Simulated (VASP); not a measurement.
Method: PBE GGA, VASP's PBE PAW potentials (set 64) (plane waves; VASP 6.6.1).

VASP input:

File KPOINTS:
```
Automatic mesh
0
Gamma
8 8 8
0 0 0
```

**POSCAR**
```
InN
1
    0.0000000000     2.4900000000     2.4900000000
    2.4900000000     0.0000000000     2.4900000000
    2.4900000000     2.4900000000     0.0000000000
In N
1 1
Direct
  0.0000000000   0.0000000000   0.0000000000
  0.2500000000   0.2500000000   0.2500000000
```

### INCAR
```
! general
SYSTEM   =  InN
PREC     =  Accurate
ENCUT    =  520
LREAL    =  F
LASPH    =  T

! electronic loop
EDIFF    =  1E-6
NELM     =  100
ALGO     =  Normal
LMAXMIX  =  4

! smearing
ISMEAR   =  0
SIGMA    =  0.05

! functional
GGA      =  PE

! ions
ISIF     =  2

! output
LWAVE    =  F
LCHARG   =  F
```

POTCAR, in this order: In_d N (PBE.64 set). Program: vasp_std.

Unless said otherwise, spin-orbit coupling is left out, though it shifts the bands of the heavy elements here.

Task: What does the run give for the energy per atom (σ→0), pressure, band gap (on the k-mesh)?

Result: 
```yaml
energy per atom (σ→0): -5.330 eV/atom
band gap (on the k-mesh): none (metal, semimetal or under 0.01 eV)
pressure: 5.74 GPa
```

### OSZICAR
```
...
DAV:   7    -0.106770677765E+02    0.18601E-01   -0.57646E-01   785   0.958E+00    0.220E+00
DAV:   8    -0.106637848773E+02    0.13283E-01   -0.84732E-02   914   0.306E+00    0.617E-01
DAV:   9    -0.106603475550E+02    0.34373E-02   -0.84511E-03  1171   0.184E+00    0.201E-01
DAV:  10    -0.106607727057E+02   -0.42515E-03   -0.14578E-03   789   0.362E-01    0.804E-02
DAV:  11    -0.106608099024E+02   -0.37197E-04   -0.56095E-05   944   0.844E-02    0.211E-02
DAV:  12    -0.106608092226E+02    0.67976E-06   -0.26265E-05   889   0.477E-02    0.111E-02
DAV:  13    -0.106608087605E+02    0.46211E-06   -0.28985E-06   832   0.343E-02
   1 F= -.10660809E+02 E0= -.10660733E+02  d E =-.150731E-03
```

The compound is InN in the zinc blende structure, a metastable form; wurtzite is the usual one. The cell was not relaxed at this level.
